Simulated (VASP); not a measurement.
VASP runs on MoSi$_{2}$ (MoSi2 type) share one base input (PBE GGA, plane waves, VASP's PBE PAW potentials (set 64)) and change the settings named in each case.

### INCAR
```
ALGO=Normal
EDIFF=1E-6
ENCUT=400
GGA=PE
ISIF=2
ISMEAR=1
LASPH=T
LCHARG=F
LMAXMIX=4
LREAL=F
LWAVE=F
NELM=100
PREC=Accurate
SIGMA=0.1
SYSTEM=MoSi2
```

KPOINTS:
```
Automatic mesh
0
Gamma
12 12 12
0 0 0
```

### POSCAR
```
MoSi2
3.9842860
 -0.4121330647   0.4101515303   1.0000000000
  0.4121330647  -0.4101515303   1.0000000000
  0.4121330647   0.4101515303  -1.0000000000
Si Mo
2 1
Direct
  0.6650000000   0.6650000000   0.0000000000
  0.3350000000   0.3350000000   0.0000000000
  0.0000000000   0.0089420000   0.0089420000
```

POTCAR, in this order: Si Mo_sv (PBE.64 set). Program: vasp_std.

```json
[
 {"change": "base run", "electronic steps": "13"},
 {"change": "AMIX = 0.1, BMIX = 1.0, IMIX = 4", "electronic steps": "15"},
 {"change": "AMIX = 0.2, BMIX = 0.0001, IMIX = 4", "electronic steps": "15"},
 {"change": "AMIX = 0.2, BMIX = 3.0, IMIX = 1", "electronic steps": "49"},
 {"change": "AMIX = 0.2, BMIX = 0.0001, IMIX = 1", "electronic steps": "26"}
]
```

Left out are runs that ran out of time, are held back, or changed the cell or the kind of run, fixed moments of cells without a moment, rows past the twelfth, gaps on odd meshes, pressures of charged cells and columns that move by less than the noise.

The compound is MoSi2 in a slightly distorted MoSi2 type structure: the cell is strained from tetragonal to orthorhombic and the atoms are shifted off their symmetric sites (space group Imm2 instead of I4/mmm). It was not relaxed, so forces remain on its atoms.
